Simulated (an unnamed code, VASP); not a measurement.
# Ga12Ge13O44 in two plane-wave programs, part 2 of 3

Aim: how closely do two programs agree when they are given the same cell, functional and k mesh? Of the first pair: The structure shown is frame 111 of the unnamed code's trajectory.

VASP 6.6.1 and the unnamed code.

So far: Set-up; the unnamed code: dynamics, LDA.

## Step 3: VASP: single point, LDA, pair 1

Level of this step: LDA; plane waves and PAW (Ga_d, Ge_d, O) (VASP).

The same cell, functional (in two slightly different forms) and mesh now go to VASP, with its own data sets.

Lines of VASP's logs that name or quote its potential files are left out.

Contents of INCAR:

```
SYSTEM = Ga12Ge13O44
PREC = Accurate
ENCUT = 520
EDIFF = 1E-06
NELM = 120
ISMEAR = 0
SIGMA = 0.01
LREAL = Auto
ALGO = Normal
GGA = PW92
NBANDS = 352
LORBIT = 11
LWAVE = .FALSE.
LCHARG = .FALSE.
ISIF = 2
LASPH = .TRUE.
GGA_COMPAT = .FALSE.
EFERMI = MIDGAP
NCORE = 2
```

Contents of POSCAR:

```
Ga12Ge13O44
1.0
   10.1438000000      0.0000000000      0.0000000000
    0.0000000000     10.1438000000      0.0000000000
    0.0000000000      0.0000000000     10.1438000000
Ga Ge O
12 13 44
Direct
    0.3707979258      0.1033537727      0.3659969637
    0.4334470317      0.6161990576      0.3139257477
    0.6318342239      0.9217945937      0.4008458369
    0.5389400422      0.7946824661      0.6441471638
    0.8314734123      0.9881306808      0.6185157436
    0.6792819259      0.6396320905      0.4820185729
    0.6347424042      0.3887694947      0.9765176758
    0.6954691536      0.5508093614      0.7726493030
    0.8068278160      0.2232693862      0.8205603423
    0.1339438869      0.0771702912      0.1887754096
    0.5954671819      0.3553500661      0.2396537787
    0.6244799779      0.0973402472      0.0878270471
    0.8944576983      0.7577140716      0.2841144344
    0.5545062008      0.1498057927      0.6399278377
    0.3520574144      0.9843056843      0.8315719947
    0.0345038349      0.0376979041      0.8813068081
    0.7909166190      0.8231924920      0.9675072458
    0.8516335101      0.1834618190      0.3397148997
    0.4737475108      0.4011021511      0.5052445829
    0.3638182929      0.4386620399      0.8087896055
    0.3941816676      0.8983615608      0.1540448353
    0.9315148169      0.4897375737      0.4590488771
    0.1178552416      0.9076874544      0.4790906761
    0.3540684950      0.3207969400      0.1110431988
    0.2132534159      0.5978430174      0.5782744139
    0.3365306887      0.5315562215      0.4595910803
    0.5767956781      0.5144028865      0.3902285140
    0.2340050080      0.0270904395      0.4408505688
    0.3947534455      0.4665707131      0.1893373292
    0.0188982433      0.8678404543      0.3390445395
    0.9469626767      0.5909718252      0.3148129892
    0.8163410162      0.5718862754      0.5616928567
    0.7791261657      0.0477828822      0.4388986376
    0.0076894261      0.1543800154      0.2943275695
    0.5174786569      0.7793331887      0.4533606735
    0.4658609200      0.2812949782      0.3745736312
    0.7607504091      0.3981151048      0.8329422899
    0.3742581676      0.3565034800      0.6575247935
    0.7149687494      0.2070032927      0.2289970228
    0.8811392180      0.7822019362      0.1131331454
    0.2626234744      0.5715609535      0.7416747176
    0.0844160965      0.4972298350      0.5407638163
    0.5021983872      0.2412113804      0.1115952602
    0.9995760957      0.9235000690      0.6038171100
    0.8819180189      0.3325479603      0.4248210730
    0.4358425836      0.1221041424      0.7706677971
    0.5077880084      0.0053234488      0.2524892052
    0.7355921844      0.6690096414      0.9005500897
    0.4209763599      0.7366864489      0.1760582819
    0.7177586309      0.1064689761      0.7000138015
    0.2381947594      0.9257181727      0.1979632879
    0.1853348844      0.9988170114      0.7981328496
    0.5835880045      0.6071294781      0.6411896922
    0.6632031389      0.9213411148      0.0343756778
    0.6904118772      0.2124056074      0.9538240107
    0.5227429563      0.4906346734      0.8825588044
    0.6916638735      0.4536662789      0.1288471776
    0.7417240088      0.7675230190      0.3530038053
    0.5133381967      0.0427453223      0.5033912341
    0.0464520200      0.0624420828      0.0395315365
    0.2719592263      0.1945326209      0.2252410339
    0.2023896370      0.7630868116      0.5379640766
    0.4338117865      0.8445158619      0.7670793983
    0.2885407835      0.3410556202      0.9440939293
    0.4058538220      0.9693310199      0.9990437509
    0.8954632386      0.9152585816      0.8515940772
    0.7053372503      0.8517419507      0.5950629941
    0.6016975887      0.3102190501      0.5949545535
    0.9722293421      0.1776553165      0.8036041720
```

Contents of KPOINTS:

```
Automatic mesh
0
Gamma
1 1 1
0 0 0
```

Potentials, in the order of the species: Ga_d, Ge_d and O (LDA family, release 64).

The run is started by

```sh
> mpirun -np 8 vasp_gam
```

Numbers of over 12 decimals in the logs are rounded to 6 here.

Log:

```text
[banner, memory and clock lines left out]
running    8 mpi-ranks, on    1 nodes
[...]
|                                                                             |
|               ----> ADVICE to this user running VASP <----                  |
|                                                                             |
|     You enforced a specific xc type in the INCAR file but a different       |
|     [... a line on the potential file left out ...]
|     I HOPE YOU KNOW WHAT YOU ARE DOING!                                     |
|                                                                             |

 LDA part: xc-table for (Slater(with rela. corr.)+PW92), standard interpolation
 POSCAR, INCAR and KPOINTS ok, starting setup
[...]
entering main loop
       N       E                     dE             d eps       ncg     rms          rms(c)
DAV:   1     0.177772174116E+05    0.17777E+05   -0.21789E+05   880   0.405E+03
DAV:   2     0.448890973542E+04   -0.13288E+05   -0.12314E+05   704   0.121E+03
DAV:   3     0.221095285032E+03   -0.42678E+04   -0.40099E+04   872   0.409E+02
DAV:   4    -0.473943098256E+03   -0.69504E+03   -0.67915E+03   840   0.182E+02
[...]
DAV:  19    -0.466610290327E+03   -0.68801E-05   -0.23034E-05   968   0.246E-02    0.782E-03
DAV:  20    -0.466610292843E+03   -0.25158E-05   -0.11115E-05   840   0.134E-02    0.312E-03
DAV:  21    -0.466610293409E+03   -0.56675E-06   -0.26946E-06   544   0.992E-03
   1 F= -.46661029E+03 E0= -.46661029E+03  d E =0.000000E+00
```

Hardware: 8 MPI ranks of Intel Xeon 6975P-C (Granite Rapids), shared host.

From OUTCAR (step 3):

```text
  Total      -22.5929708    -48.1355847    -36.4288058    -11.7114625      7.2574738     -5.1788197
  in kB      -34.6802237    -73.8881513    -55.9182387    -17.9771019     11.1402266     -7.9494913
  external PRESSURE =     -54.8288712 kB  Pullay stress =       0.0000000 kB

 POSITION                                       TOTAL-FORCE (eV/Angst)
 -----------------------------------------------------------------------------------
      3.76130      1.04840      3.71260         2.206298      0.965008     -0.251855
      4.39680      6.25060      3.18440        -0.751921      0.679530     -0.887651
      6.40920      9.35050      4.06610        -0.300656      0.241278      1.060686
      5.46690      8.06110      6.53410         0.303552     -0.300350     -1.155272
      8.43430     10.02340      6.27410        -0.032192     -1.742056     -0.645603
      6.89050      6.48830      4.88950        -1.143534      2.083384     -0.682699
      6.43870      3.94360      9.90560         1.462671     -0.707403      0.386645
      7.05470      5.58730      7.83760        -0.154349      0.906832     -0.378271
      8.18430      2.26480      8.32360        -0.845035      0.292438     -0.244974
      1.35870      0.78280      1.91490        -0.239449     -0.712764      0.905342
      6.04030      3.60460      2.43100        -0.302437      0.157460      0.994540
      6.33460      0.98740      0.89090         0.676162     -0.686034     -0.536944
      9.07320      7.68610      2.88200         2.458423     -0.785024     -1.678251
      5.62480      1.51960      6.49130        -0.378636     -0.898438      0.049828
[...]
-----------------------------------------------------------------------------------
    total drift:                                0.025217     -0.021751     -0.058409

  FREE ENERGIE OF THE ION-ELECTRON SYSTEM (eV)
  ---------------------------------------------------
  free  energy   TOTEN  =      -466.6102934095 eV

  energy  without entropy=     -466.6102934095  energy(sigma->0) =     -466.61029341

[... 3 further parts left out ...]
[key lines of the parts left out:]
E-fermi :   1.2785
```

The run ends at a pressure of -5.48 GPa, with forces up to 3.2 eV/Å.

## Step 4: Differences

Known differences besides the potentials themselves: fixed occupations in the unnamed code, narrow Gaussian smearing in VASP; the cutoff is 420 eV in the unnamed code and 520 eV in VASP (PREC = Accurate, projectors in real space); VASP's log shows a relativistic correction to its local exchange, the unnamed code's none. Total energies have different zeros and are not compared.

Forces on 10 of the 69 atoms, those with the largest forces and the largest differences (eV/Å; atoms numbered as in POSCAR):

```csv
atom,"unnamed code x, y, z","VASP x, y, z"
Ga1,"2.144, 0.921, -0.260","2.206, 0.965, -0.252"
Ga6,"-1.100, 1.996, -0.616","-1.144, 2.083, -0.683"
Ge13,"2.388, -0.788, -1.624","2.458, -0.785, -1.678"
Ge16,"-0.722, -1.515, -2.654","-0.724, -1.587, -2.735"
Ge24,"-2.679, 0.292, 0.318","-2.805, 0.261, 0.308"
O32,"1.662, -1.282, 0.432","1.706, -1.293, 0.574"
O49,"0.796, -2.243, 1.222","0.820, -2.326, 1.196"
O51,"-1.956, 1.013, 0.808","-2.062, 0.993, 0.854"
O57,"-0.699, 0.088, 0.375","-0.565, 0.237, 0.421"
O69,"0.349, -0.339, -0.430","0.445, -0.288, -0.506"
```

The forces differ by 47 meV/Å r.m.s., which is 5.5 % of the r.m.s. force of 0.849 eV/Å (both taken over all components).

## Step 5: unnamed code: dynamics, LDA

One frame of this run of dynamics is then solved in both programs, so the motion causes no difference.

The structure compared here is frame 223 of the unnamed code's trajectory.

This is the run of step 2 again, met here at its other cell.

## Step 6: VASP: single point, LDA, pair 2

The same cell, functional (in two slightly different forms) and mesh now go to VASP, with its own data sets.

INCAR is that of step 3.

Contents of POSCAR:

```
Ga12Ge13O44
1.0
   10.1438000000      0.0000000000      0.0000000000
    0.0000000000     10.1438000000      0.0000000000
    0.0000000000      0.0000000000     10.1438000000
Ga Ge O
12 13 44
Direct
    0.3724048187      0.0914548788      0.3884047398
    0.4317514147      0.6201423530      0.3061278811
    0.6345058065      0.9220016168      0.4062481516
    0.5409806976      0.7767503303      0.6479623021
    0.8343224433      0.9883081291      0.6068041562
    0.6798537037      0.6498846586      0.4594234902
    0.6348508449      0.3609889785      0.9677931347
    0.6716615075      0.5576115460      0.7937459335
    0.8081488200      0.2222835624      0.8113330310
    0.1330960784      0.0810150042      0.1671464343
    0.5819318204      0.3588201660      0.2386482383
    0.6271515606      0.0951911512      0.1018651787
    0.9093239220      0.7511090518      0.2628206392
    0.5551075534      0.1539955441      0.6351663085
    0.3586821507      0.9811510479      0.8292848834
    0.0277016503      0.0142944459      0.8578343422
    0.7857903350      0.8236361127      0.9753544037
    0.8450087738      0.1777144660      0.3337999566
    0.4603205899      0.4048679982      0.5012519963
    0.3633352393      0.4361284726      0.7952936769
    0.4009049863      0.9086338453      0.1436246771
    0.9373508941      0.4971016779      0.4382085609
    0.1152329502      0.9054397760      0.4761923540
    0.3447327432      0.3356237308      0.0941363197
    0.2120014196      0.5885565567      0.5759873026
    0.3412034938      0.5384865632      0.4492695045
    0.5750113370      0.4986789960      0.3788028155
    0.2309193793      0.0241329679      0.4692521540
    0.3912537708      0.4691732881      0.1957846172
    0.0067430352      0.8607425225      0.3420217276
    0.9513298764      0.5815276326      0.2893590173
    0.8184112463      0.5627476882      0.5425777322
    0.7634909994      0.0550878369      0.4375874919
    0.9881109643      0.1081251602      0.2747195331
    0.5259764585      0.7561170370      0.4496145429
    0.4373804689      0.2677300420      0.3865711075
    0.7652260494      0.4062087186      0.8299355271
    0.3524221692      0.3621621089      0.6388039985
    0.6936946706      0.1993927325      0.2439421124
    0.9029850746      0.7754983340      0.0944419251
    0.2772925334      0.5797728662      0.7398016522
    0.0867524991      0.4902699186      0.5234724659
    0.5020110807      0.2545002859      0.0957826456
    0.0045939392      0.9552928883      0.5962854157
    0.8773240797      0.3393698614      0.3972968710
    0.4453360674      0.1274867407      0.7693665096
    0.5034208088      0.0108933536      0.2490683965
    0.7054062580      0.7094974270      0.8812575169
    0.4340779590      0.7440111201      0.1792523512
    0.7136181707      0.1111122065      0.6881346241
    0.2419408900      0.9396380055      0.2007334529
    0.1905301761      0.9596206550      0.8201462963
    0.5918886413      0.6076519647      0.6406672056
    0.6770243893      0.9201975591      0.0866933496
    0.6988998206      0.1879867505      0.9622626629
    0.5221613202      0.4661073759      0.8637492853
    0.6659831621      0.4560815473      0.1145330152
    0.7394368974      0.7699185709      0.3186971352
    0.5038841460      0.0372937164      0.5079555985
    0.0303535164      0.0876003076      0.0159013387
    0.2570239950      0.2228454820      0.1817563438
    0.1865770224      0.7523906228      0.5300084781
    0.4296417516      0.8384431870      0.7560677458
    0.2968907116      0.3756383209      0.9358327254
    0.4248407894      0.9903389262      0.9888503322
    0.8954730969      0.9046708334      0.8599932964
    0.7047753307      0.8514757783      0.5835584298
    0.5858159664      0.3220982275      0.5998245234
    0.9560618309      0.1397503894      0.7602377807
```

KPOINTS is that of step 3.

The run is started by

```sh
> mpirun -np 8 vasp_gam
```

Log:

```text
[banner, memory and clock lines left out]
running    8 mpi-ranks, on    1 nodes
[...]
[... a notice as in an earlier step ...]

 LDA part: xc-table for (Slater(with rela. corr.)+PW92), standard interpolation
 POSCAR, INCAR and KPOINTS ok, starting setup
[...]
entering main loop
       N       E                     dE             d eps       ncg     rms          rms(c)
DAV:   1     0.177499544368E+05    0.17750E+05   -0.21747E+05   848   0.406E+03
DAV:   2     0.439315448448E+04   -0.13357E+05   -0.12411E+05   704   0.118E+03
DAV:   3     0.190642024511E+03   -0.42025E+04   -0.39507E+04   888   0.403E+02
DAV:   4    -0.477210321341E+03   -0.66785E+03   -0.65200E+03   840   0.177E+02
[...]
DAV:  19    -0.467581723465E+03   -0.80767E-05   -0.26618E-05   848   0.299E-02    0.774E-03
DAV:  20    -0.467581726196E+03   -0.27306E-05   -0.16719E-05   912   0.168E-02    0.269E-03
DAV:  21    -0.467581726784E+03   -0.58848E-06   -0.46756E-06   600   0.118E-02
   1 F= -.46758173E+03 E0= -.46758173E+03  d E =0.000000E+00
```

OUTCAR, selected parts (step 6):

```text
  Total      -24.4258358    -48.0728334    -32.5030596     -2.7678025     -2.2079906     -1.2030937
  in kB      -37.4936725    -73.7918280    -49.8922159     -4.2485785     -3.3892668     -1.8467495
  external PRESSURE =     -53.7259055 kB  Pullay stress =       0.0000000 kB

 POSITION                                       TOTAL-FORCE (eV/Angst)
 -----------------------------------------------------------------------------------
      3.77760      0.92770      3.93990         1.117065      1.055506     -0.811883
      4.37960      6.29060      3.10530        -0.029511     -0.190967     -0.483713
      6.43630      9.35260      4.12090        -0.390139     -0.771905      0.120871
      5.48760      7.87920      6.57280         1.117034      0.863165     -1.631305
      8.46320     10.02520      6.15530        -1.422575     -0.202811     -0.053319
      6.89630      6.59230      4.66030         0.954119     -0.687927      0.553627
      6.43980      3.66180      9.81710         0.506730      0.042463      1.521601
      6.81320      5.65630      8.05160         0.469989     -0.055844     -0.586161
      8.19770      2.25480      8.23000        -0.819187      0.228891      0.571949
      1.35010      0.82180      1.69550        -0.917935      1.064835     -0.995791
      5.90300      3.63980      2.42080        -0.064419      0.528284      0.146663
      6.36170      0.96560      1.03330        -0.142401     -0.308331     -0.070036
      9.22400      7.61910      2.66600        -1.585076     -1.186364     -0.328964
      5.63090      1.56210      6.44300        -0.838943     -0.229242     -0.614993
[...]
-----------------------------------------------------------------------------------
    total drift:                               -0.029030      0.018180      0.020081

  FREE ENERGIE OF THE ION-ELECTRON SYSTEM (eV)
  ---------------------------------------------------
  free  energy   TOTEN  =      -467.5817267844 eV

  energy  without entropy=     -467.5817267844  energy(sigma->0) =     -467.58172678

[... 2 parts as in an earlier step ...]

[... 1 further part left out ...]
[key lines of the parts left out:]
E-fermi :   1.5851
```

The run ends at a pressure of -5.37 GPa, with forces up to 2.7 eV/Å.

## Step 7: Differences

Forces on 10 of the 69 atoms, those with the largest forces and the largest differences (eV/Å; atoms numbered as in POSCAR):

```csv
atom,"unnamed code x, y, z","VASP x, y, z"
Ga4,"1.098, 0.825, -1.594","1.117, 0.863, -1.631"
Ge15,"1.766, -0.311, -1.236","1.764, -0.303, -1.270"
Ge16,"0.505, 1.288, 1.865","0.561, 1.253, 1.800"
Ge17,"0.193, 1.365, 1.578","0.185, 1.391, 1.578"
Ge23,"-1.506, -2.248, -0.205","-1.504, -2.285, -0.233"
O32,"-0.041, 0.572, -0.908","-0.063, 0.584, -0.773"
O53,"-0.166, -0.569, 0.196","-0.203, -0.678, 0.108"
O57,"0.151, -0.227, -0.035","0.241, -0.067, -0.018"
O61,"-1.509, -1.444, 0.270","-1.558, -1.517, 0.351"
O63,"-1.501, 1.466, 1.275","-1.572, 1.474, 1.344"
```

The forces differ by 44 meV/Å r.m.s., which is 6.0 % of the r.m.s. force of 0.734 eV/Å (both taken over all components).

## Step 8: unnamed code: dynamics, LDA

One frame of this run of dynamics is then solved in both programs, so the motion causes no difference.

The structure compared here is frame 334 of the unnamed code's trajectory.

This is the run of step 2 again, met here at its other cell.

(Part 2 of 3 ends here.)

[Lines on the potential files, build, host, timing and source positions are cut from VASP's logs without a mark.]

[Logs are printed without paths, hosts, clocks, repeated set-up lines and the standing remarks that a program may print on its own settings, such as how far it seeks lower states.]

[Hosts, paths, dates, database ids (printed as entryN), source tags and the programs' standing remarks are cut or masked in the printed files.]

[VASP runs that did not converge can be left out without a line of their own.]
